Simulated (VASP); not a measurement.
Wanted: the native input for a VASP 6.6.1 run.

| Item | Value |
| --- | --- |
| Task | single point |
| Functional | r2SCAN |
| Potentials or basis | VASP PAW PBE potentials, release 64 (Te, Yb, H) |
| Cutoff | 520 eV |
| k mesh | 3 × 4 × 4 |
| Occupations | fermi-dirac, width 0.1 eV |
| Spin | no spin polarisation |
| Dipole correction | no |
| Further INCAR settings | ALGO = Normal; EDIFF = 1e-06; NBANDS = 47 |

Crystal: YbTe2H.

```
Te Yb H
1.0
     7.43326    0.00000    0.00000
     0.00000    4.53340    0.00000
    -1.78715    0.00000    5.10328
Te Yb H
4 2 2
Direct
  0.57256 0.75000 0.76547
  0.42744 0.25000 0.23453
  0.08627 0.75000 0.78381
  0.91373 0.25000 0.21619
  0.19030 0.75000 0.33192
  0.80970 0.25000 0.66808
  0.57473 0.75000 0.07480
  0.42527 0.25000 0.92520
```

The cell was built by a generator and needn't be a form met in nature.

These files were run (other wordings do the same):

POSCAR

```
YbTe2H
1.0
    7.4332581500      0.0000000000      0.0000000000
    0.0000000000      4.5334005600      0.0000000000
   -1.7871479400      0.0000000000      5.1032801400
Te Yb H
4 2 2
Direct
    0.5725551025      0.7500000000      0.7654665541
    0.4274448975      0.2500000000      0.2345334459
    0.0862721698      0.7500000000      0.7838110559
    0.9137278302      0.2500000000      0.2161889441
    0.1903031778      0.7500000000      0.3319239912
    0.8096968222      0.2500000000      0.6680760088
    0.5747324368      0.7500000000      1.0747983957
    0.4252675632      0.2500000000     -0.0747983957
```

INCAR.step1

```
PREC = Accurate ; ENCUT = 520
ISMEAR = -1 ; SIGMA = 0.1
LREAL = False ; LASPH = True
NELM = 100 ; NBANDS = 47
GGA = PE ; ALGO = Normal
EDIFF = 1E-4 ; LWAVE = True
LCHARG = False
```

INCAR.step2

```
PREC = Accurate ; ENCUT = 520
EDIFF = 1E-6 ; ISMEAR = -1
SIGMA = 0.1 ; LREAL = False
LASPH = True ; NELM = 100
ALGO = Normal ; ISIF = 2
LWAVE = False ; LCHARG = False
METAGGA = R2SCAN ; LMIXTAU = True
NBANDS = 47 ; ISTART = 1
```

KPOINTS

```
regular mesh
0
Gamma
  3 4 4
```

Potentials or basis: VASP PAW PBE potentials, release 64 (Te, Yb, H).

Launch:

```console
$ cat potpaw_PBE.64/Te/POTCAR potpaw_PBE.64/Yb/POTCAR potpaw_PBE.64/H/POTCAR > POTCAR
$ cp INCAR.step1 INCAR
$ mpirun -np 1 vasp_std > vasp.out
$ cp INCAR.step2 INCAR
$ mpirun -np 1 vasp_std > vasp.out
```

Results of the run:

```json
{
 "Pressure": "12.6 GPa",
 "Largest force": "0.019 eV/Å",
 "Band gap on the k mesh": "none (metal or under the smearing width)"
}
```

Caveat: the PAW data sets were made with another functional, which shifts forces and pressure a little; without U or exact exchange the f levels are misplaced, which can close gaps and shift moments and volumes.

Wall time 11 min on 1 thread of Intel(R) Xeon(R) 6975P-C (Granite Rapids), with other jobs on the host, peak memory 0.41 GiB.
